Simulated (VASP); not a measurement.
**BaGaSiH (space group P3m1): computed properties**

The numbers are results of PBEsol GGA, VASP's PBE PAW potentials (set 64) (plane waves; VASP), not measurements.

```json
{
  "space_group": "P3m1 (156)",
  "cell": "a = b = 4.259 Å, c = 5.090 Å, α = β = 90.00°, γ = 120.00°",
  "volume_per_atom": "19.99 Å³/atom",
  "band gap (over mesh and band path)": "0.44 eV",
  "smallest direct gap (over mesh and band path)": "0.85 eV",
  "band_edge_character_without_spin_orbit_coupling": "indirect, A-L at 0.11 to L-M at 0.78",
  "band_gap_with_spin_orbit_coupling": "0.45 eV",
  "density": "4.90 g/cm³",
  "mean ε∞ (independent particles)": "18.59"
}
```

Space group P3m1 (No. 156); a = 4.259 Å, b = 4.259 Å, c = 5.090 Å, α = 90.00°, β = 90.00°, γ = 120.00°

| atom | site | symmetry | x | y | z |
|---|---|---|---|---|---|
| Ba | 1a | 3m. | 0.0000 | 0.0000 | 0.9987 |
| Ga | 1c | 3m. | 0.6667 | 0.3333 | 0.5373 |
| Si | 1b | 3m. | 0.3333 | 0.6667 | 0.4588 |
| H | 1c | 3m. | 0.6667 | 0.3333 | 0.8788 |

The path is coarsely sampled, so an indirect gap can come out somewhat too large. Unless said otherwise, spin-orbit coupling is left out, though it shifts the bands of the heavy elements here.

The structure comes from a computed database's BaGaSiH entry (P3m1); how it stands against other phases isn't given here. It was relaxed first. Symmetry was kept, so distortions that lower it aren't found.
